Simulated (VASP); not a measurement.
All values below come from PBEsol GGA, VASP's PBE PAW potentials (set 64) (plane waves; VASP).

VASP input:

File POSCAR:
```
TiN
1
    0.0000000000     2.1031677039     2.1031677039
    2.1031677039     0.0000000000     2.1031677039
    2.1031677039     2.1031677039     0.0000000000
Ti N
1 1
Direct
  0.0000000000   0.0000000000   0.0000000000
  0.5000000000   0.5000000000   0.5000000000
```

INCAR:
```
GGA  =  PS   ! PBEsol
LASPH  =  T   ! aspherical one-centre terms
LMAXMIX  =  4
LWAVE  =  F
ISMEAR  =  0
ALGO  =  Normal   ! blocked Davidson
ICHARG  =  11   ! fixed density
PREC  =  Accurate
EDIFF  =  1E-7   ! SCF stop (eV)
ENCUT  =  520   ! plane-wave cut-off (eV)
LORBIT  =  11
NELM  =  100   ! most electronic steps
SYSTEM  =  TiN
LCHARG  =  F
LREAL  =  F
SIGMA  =  0.05   ! width (eV)
```

**KPOINTS**
```
k-points along high-symmetry lines
15
Line-mode
Reciprocal
  0.000000   0.000000   0.000000 ! GAMMA
  0.500000   0.000000   0.500000 ! X

  0.500000   0.000000   0.500000 ! X
  0.625000   0.250000   0.625000 ! U

  0.375000   0.375000   0.750000 ! K
  0.000000   0.000000   0.000000 ! GAMMA

  0.000000   0.000000   0.000000 ! GAMMA
  0.500000   0.500000   0.500000 ! L

  0.500000   0.500000   0.500000 ! L
  0.500000   0.250000   0.750000 ! W

  0.500000   0.250000   0.750000 ! W
  0.500000   0.000000   0.500000 ! X
```

POTCAR, in this order: Ti_sv N (PBE.64 set). Program: vasp_std. Read from the step before: CHGCAR.

The resulting files:

OSZICAR:
```
       N       E                     dE             d eps       ncg     rms          rms(c)
DAV:   1     0.134964044540E+03    0.13496E+03   -0.91472E+03  2164   0.172E+03
DAV:   2    -0.722986331044E+01   -0.14219E+03   -0.13650E+03  2288   0.416E+02
DAV:   3    -0.179852570239E+02   -0.10755E+02   -0.10056E+02  3044   0.106E+02
DAV:   4    -0.184349453144E+02   -0.44969E+00   -0.43919E+00  2796   0.179E+01
DAV:   5    -0.184496027629E+02   -0.14657E-01   -0.14548E-01  2884   0.295E+00
DAV:   6    -0.184499392169E+02   -0.33645E-03   -0.33641E-03  2772   0.370E-01
DAV:   7    -0.184499454312E+02   -0.62142E-05   -0.62132E-05  2996   0.428E-02
DAV:   8    -0.184499455133E+02   -0.82171E-07   -0.83375E-07  2288   0.467E-03
   1 F= -.18449946E+02 E0= -.18448334E+02  d E =-.322265E-02
```

### OUTCAR
```
 val. band max:       11.0226431895   @ k =   0.0268   0.0268   0.0536

 cond. band min:      11.0460872180   @ k =   0.0357   0.0357   0.0357



 k-point     1 :       0.0000    0.0000    0.0000
  band No.  band energies     occupation
      1     -45.9195      2.00000
      2     -21.9797      2.00000
      3     -21.9797      2.00000
      4     -21.9797      2.00000
      5      -5.5419      2.00000
      6       9.6021      2.00000
      7       9.6021      2.00000
      8       9.6021      2.00000
      9      11.0000      1.52855
     10      11.0000      1.52855
     11      11.0000      1.52855
     12      12.2478      0.00000

 k-point     2 :       0.0357    0.0000    0.0357
  band No.  band energies     occupation
      1     -45.9176      2.00000
      2     -21.9888      2.00000
      3     -21.9826      2.00000
      4     -21.9826      2.00000
      5      -5.5067      2.00000
      6       9.2767      2.00000
      7       9.4922      2.00000
      8       9.4922      2.00000
      9      10.9578      1.94442
     10      11.1494      0.00045
     11      11.1494      0.00045
     12      12.2607      0.00000

 k-point     3 :       0.0714    0.0000    0.0714
  band No.  band energies     occupation
      1     -45.9122      2.00000
      2     -22.0154      2.00000
      3     -21.9911      2.00000
      4     -21.9911      2.00000
      5      -5.4041      2.00000
      6       8.5731      2.00000
      7       9.2545      2.00000
      8       9.2545      2.00000
      9      10.8354      2.00000
     10      11.5023      0.00000
     11      11.5023      0.00000
     12      12.2987      0.00000

 k-point     4 :       0.1071    0.0000    0.1071
  band No.  band energies     occupation
      1     -45.9034      2.00000
      2     -22.0574      2.00000
      3     -22.0047      2.00000
      4     -22.0047      2.00000
      5      -5.2431      2.00000
      6       7.7815      2.00000
      7       8.9979      2.00000
...
```

The density is held fixed in this step, so its total energy and stress have no physical meaning.

The compound is TiN in the rock salt structure. It was relaxed first. The electron count is odd and the run is not spin-polarised, which forces a metal.
